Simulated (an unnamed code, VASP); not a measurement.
# Cross-check of TePtS between VASP and the unnamed code, part 2 of 2

Wanted: the spread between two codes on one cell, functional and k mesh. Of the first pair: The cell is taken from a series of runs on this material, whose earlier steps may have relaxed, scaled, displaced or heated it; both programs get it as it stands.

VASP 6.6.1 and the unnamed code.

So far: Starting point; VASP: single point, PBE, pair 1; the unnamed code: single point, PBE, pair 1; Comparison; the unnamed code: relaxation, PBE.

### 6. VASP: single point, PBE, start cell, pair 2

Level of this step: PBE; plane waves and PAW (Pt, S, Te) (VASP).

The same cell, functional, mesh and smearing now go to VASP, with its own data sets.

The input, INCAR:

```
SYSTEM = TePtS
PREC = Accurate
ENCUT = 400
EDIFF = 1E-06
NELM = 120
ISMEAR = 0
SIGMA = 0.02
LREAL = .FALSE.
ALGO = Normal
GGA = PE
NBANDS = 17
LASPH = .TRUE.
LORBIT = 11
LWAVE = .FALSE.
LCHARG = .FALSE.
ISIF = 2
LDIPOL = .TRUE.
IDIPOL = 3
DIPOL = 0.5 0.5 0.332
LVHAR = .TRUE.
GGA_COMPAT = .FALSE.
EFERMI = MIDGAP
NELMDL = -8
KPAR = 2
```

The input, POSCAR:

```
TePtS
1.0
    3.8488052807      0.0000000000      0.0000000000
   -1.9244026404      3.3331631473      0.0000000000
    0.0000000000      0.0000000000     30.0000000000
Pt S Te
1 1 1
Direct
    0.0000000000      0.0000000000      0.3349733000
    0.3333333333      0.6666666667      0.3745583333
    0.6666666667      0.3333333333      0.2871350000
```

The input, KPOINTS:

```
Automatic mesh
0
Gamma
9 9 1
0 0 0
```

The projector-augmented-wave data sets are Pt, S and Te (PBE family, release 64).

Command:

```
> mpirun -np 2 vasp_std
```

Numbers of over 12 decimals in the logs are rounded to 6 here.

The log of the run:

```text
[... set-up lines as in an earlier step ...]
 entering main loop
       N       E                     dE             d eps       ncg     rms          rms(c)
DAV:   1     0.158402186106E+03    0.15840E+03   -0.57459E+03   408   0.719E+02
DAV:   2     0.371583073321E+01   -0.15469E+03   -0.14822E+03   732   0.142E+02
DAV:   3    -0.148668929195E+02   -0.18583E+02   -0.18471E+02   484   0.641E+01
DAV:   4    -0.152321330601E+02   -0.36524E+00   -0.36444E+00   582   0.109E+01
[...]
DAV:  23    -0.141856779714E+02   -0.25246E-05   -0.86334E-08   418   0.819E-04    0.248E-04
DAV:  24    -0.141856795866E+02   -0.16152E-05   -0.45809E-08   394   0.560E-04    0.243E-04
DAV:  25    -0.141856805161E+02   -0.92951E-06   -0.18889E-08   412   0.365E-04
   1 F= -.14185681E+02 E0= -.14185681E+02  d E =0.000000E+00
```

Parts of OUTCAR (step 6):

```text
  Total       -1.2608297     -1.2608297     -0.6857950      0.0000000     -0.0000000     -0.0000000
  in kB       -5.2488390     -5.2488390     -2.8549674      0.0000000     -0.0000000     -0.0000000
  external PRESSURE =      -4.4508818 kB  Pullay stress =       0.0000000 kB

 POSITION                                       TOTAL-FORCE (eV/Angst)
 -----------------------------------------------------------------------------------
      0.00000      0.00000     10.04920        -0.000000      0.000000     -0.096475
     -0.00000      2.22211     11.23675         0.000000      0.000000     -0.201410
      1.92440      1.11105      8.61405         0.000000     -0.000000      0.297884
 -----------------------------------------------------------------------------------
    total drift:                                0.000000     -0.000000      0.000686

  FREE ENERGIE OF THE ION-ELECTRON SYSTEM (eV)
  ---------------------------------------------------
  free  energy   TOTEN  =       -14.1856805161 eV

  energy  without entropy=      -14.1856805161  energy(sigma->0) =      -14.18568052

[... 3 further parts left out ...]
[key lines of the parts left out:]
E-fermi :  -2.9755
```

The run ends at a pressure of -0.45 GPa, with forces up to 0.30 eV/Å.

### 7. Comparison

What differs besides the data sets and the points named for the pairs above, as far as they apply: the data sets hold 40 valence electrons in the unnamed code (on its PAW soft_1 files) and 22 in VASP. Total energies have different zeros and are not compared.

Forces (eV/Å; atoms numbered as in POSCAR):

```
atom       unnamed x, y, z          VASP x, y, z
 Pt1  0.000, 0.000, -0.095  0.000, 0.000, -0.096
  S2  0.000, 0.000, -0.175  0.000, 0.000, -0.201
 Te3   0.000, 0.000, 0.270   0.000, 0.000, 0.298
```

The forces differ by 13 meV/Å r.m.s., which is 10.4 % of the r.m.s. force of 0.124 eV/Å (both taken over all components). Where the cell holds vacuum, a pressure given here is an average over it and none of the material.

### 8. What the set-up changes

Further runs change the set-up of one program: the unnamed code's method, potentials or start, or VASP's data sets, cutoff or form of LDA. The table gives that difference for each run.

```
                                                              run  r.m.s. force difference (meV/Å)
                                                         as above                               13
VASP with the data sets Pt, S and Te_sv_GW and a cutoff of 520 eV                               11
```

### 9. The unnamed code: relaxation, PBE

The two programs are compared at the cell with which this relaxation starts, whose forces are those of its first step.

The structure compared here is the start of the unnamed-code relaxation; VASP solves that cell, so the two are compared at the walk's first step.

The input, input.yaml:

```yaml
crystal:
  lattice:
    - [3.8869122637, 0.0, 0.0]
    - [-1.9434561319, 3.3661647626, 0.0]
    - [0.0, 0.0, 30.0]
  atoms:
    - { symbol: Pt, position: [0.0, 0.0, 0.3348614699] }
    - { symbol: S, position: [0.3333333333, 0.6666666667, 0.3738950719] }
    - { symbol: Te, position: [0.6666666667, 0.3333333333, 0.2879101248] }
  periodic: [true, true, false]
kpoints:
  mp_grid: { grid: [9, 9, 1] }
hamiltonian:
  xc: pbe
  pseudopotentials: { kind: paw, paw: { folder: soft_1 } }
scf:
  occupations: { method: gaussian, width: 0.02 }
output:
  forces: true
  stress: true
  eigenvalues: true
relax:
  adjacent_minimum: "off"
  f_tol: 0.001
  max_steps: 60
```

Command:

```
> dft run input.yaml --threads 4 --pin off --max-ram 16384MiB --backend cpu --events-out ev --progress --plain --runs-dir out
```

The log of the run:

```text
[...]
Crystal: 3 atoms, lattice volume = 392.520 Å³
Basis set: ecut = 420 eV, 7793 PW (Γ), exchange–correlation on 54×54×432 points (8 copies of the dense FFT grid, shifted against one another)
Bands: 24, of which v1, the nominal top of the filled ones, is band 20 counted from 1 (19 counted from 0)
Symmetry: 6 space group operations
[...]
--- Relaxed structure (5 steps of the walk, 4 accepted, 0 SCFs on fresh bases) ---
  F+E_penalty+E_count = -20407.62523886 eV   max|allowed force component| = 2.084e-4 eV/Å
  cell:  # Å, volume = 392.5196 Å³
    - [3.886912, 2.8867420083903925e-11, 0.0]
    - [-1.943456, 3.366165, 0.0]
    - [0.0, 0.0, 30.0]
  atoms:
    - { symbol: Pt, position: [0, 0, 0.334756] }
    - { symbol: S, position: [0.333333, 0.666667, 0.373244] }
    - { symbol: Te, position: [0.666667, 0.333333, 0.288667] }
[key lines of the parts left out:]
SCF converged after 6 iterations
Free energy (F): -20407.625239 eV
Fermi energy:    -5.056624 eV
P = ½ c Tr σ = -1.5481 N/m
```

The job ended after 19 s (4 threads of Arm Neoverse V1, shared host; peak memory 0.7 GiB).

### 10. VASP: single point, PBE, start cell, pair 3

The same cell, functional, mesh and smearing now go to VASP, with its own data sets.

INCAR is that of step 6.

The input, POSCAR:

```
TePtS
1.0
    3.8869122637      0.0000000000      0.0000000000
   -1.9434561319      3.3661647626      0.0000000000
    0.0000000000      0.0000000000     30.0000000000
Pt S Te
1 1 1
Direct
    0.0000000000      0.0000000000      0.3348614667
    0.3333333333      0.6666666667      0.3738950667
    0.6666666667      0.3333333333      0.2879101333
```

KPOINTS is that of step 6.

Command:

```
> mpirun -np 2 vasp_std
```

The log of the run:

```text
[... set-up lines as in an earlier step ...]
 entering main loop
       N       E                     dE             d eps       ncg     rms          rms(c)
DAV:   1     0.154369085162E+03    0.15437E+03   -0.57699E+03   408   0.722E+02
DAV:   2     0.541794404298E+01   -0.14895E+03   -0.13918E+03   643   0.143E+02
DAV:   3    -0.148194397359E+02   -0.20237E+02   -0.19826E+02   517   0.662E+01
DAV:   4    -0.152087222002E+02   -0.38928E+00   -0.38847E+00   541   0.114E+01
[...]
DAV:  24    -0.141663530988E+02   -0.17688E-05   -0.35054E-08   400   0.553E-04    0.348E-04
DAV:  25    -0.141663542958E+02   -0.11970E-05   -0.45492E-08   393   0.440E-04    0.206E-04
DAV:  26    -0.141663546446E+02   -0.34878E-06   -0.35819E-09   454   0.243E-04
   1 F= -.14166355E+02 E0= -.14166355E+02  d E =0.000000E+00
```

Parts of OUTCAR (step 10):

```text
  Total       -1.8644856     -1.8644856     -0.6482986      0.0000000      0.0000000      0.0000000
  in kB       -7.6104135     -7.6104135     -2.6462098      0.0000000      0.0000000      0.0000000
  external PRESSURE =      -5.9556790 kB  Pullay stress =       0.0000000 kB

 POSITION                                       TOTAL-FORCE (eV/Angst)
 -----------------------------------------------------------------------------------
      0.00000      0.00000     10.04584         0.000000      0.000000     -0.095787
     -0.00000      2.24411     11.21685         0.000000     -0.000000     -0.191718
      1.94346      1.12205      8.63730        -0.000000     -0.000000      0.287505
 -----------------------------------------------------------------------------------
    total drift:                                0.000000     -0.000000      0.000539

  FREE ENERGIE OF THE ION-ELECTRON SYSTEM (eV)
  ---------------------------------------------------
  free  energy   TOTEN  =       -14.1663546446 eV

  energy  without entropy=      -14.1663546446  energy(sigma->0) =      -14.16635464

[... 1 part as in an earlier step ...]

[... 2 further parts left out ...]
[key lines of the parts left out:]
E-fermi :  -3.0081
```

The run ends at a pressure of -0.60 GPa, with forces up to 0.29 eV/Å.

### 11. Side by side

What differs besides the data sets and the points named for the pairs above, as far as they apply: the data sets hold 40 valence electrons in the unnamed code (on its PAW soft_1 files) and 22 in VASP. Total energies have different zeros and are not compared.

Forces (eV/Å; atoms numbered as in POSCAR):

```
atom       unnamed x, y, z          VASP x, y, z
 Pt1  0.000, 0.000, -0.094  0.000, 0.000, -0.096
  S2  0.000, 0.000, -0.166  0.000, 0.000, -0.192
 Te3   0.000, 0.000, 0.260   0.000, 0.000, 0.288
```

The forces differ by 12 meV/Å r.m.s., which is 10.4 % of the r.m.s. force of 0.120 eV/Å (both taken over all components). Where the cell holds vacuum, a pressure given here is an average over it and none of the material.

### 12. Results

| Item | Value |
| --- | --- |
| r.m.s. force difference (single point, PBE, pair 1) | 1.5 % of the r.m.s. force |
| r.m.s. force difference (single point, PBE, start cell, pair 2) | 13 meV/Å |
| r.m.s. force difference (single point, PBE, start cell, pair 3) | 12 meV/Å |

In words: The r.m.s. force difference is 13 meV/Å (single point, PBE, start cell, pair 2), beyond the 12 meV/Å picked in this series as the mark of a large difference. The data sets hold unlike numbers of valence electrons (40 in the unnamed code and 22 in VASP), so part of the differences may come from the potentials. For single point, PBE, start cell, pair 2, no further run moves any of the tabulated differences by more than a quarter of its size. What causes the difference of the single point, PBE, start cell, pair 3 pair stays open here. 12 further pairs of this series are not shown here. How closely two codes agree says nothing of how well the functional describes the real material.

[Lines on the potential files, build, host, timing and source positions are cut from VASP's logs without a mark.]

[Logs are printed without paths, hosts, clocks, repeated set-up lines and the standing remarks that a program may print on its own settings, such as how far it seeks lower states.]

[Hosts, paths, dates, database ids (printed as entryN), source tags and the programs' standing remarks are cut or masked in the printed files.]

[VASP runs that did not converge can be left out without a line of their own.]
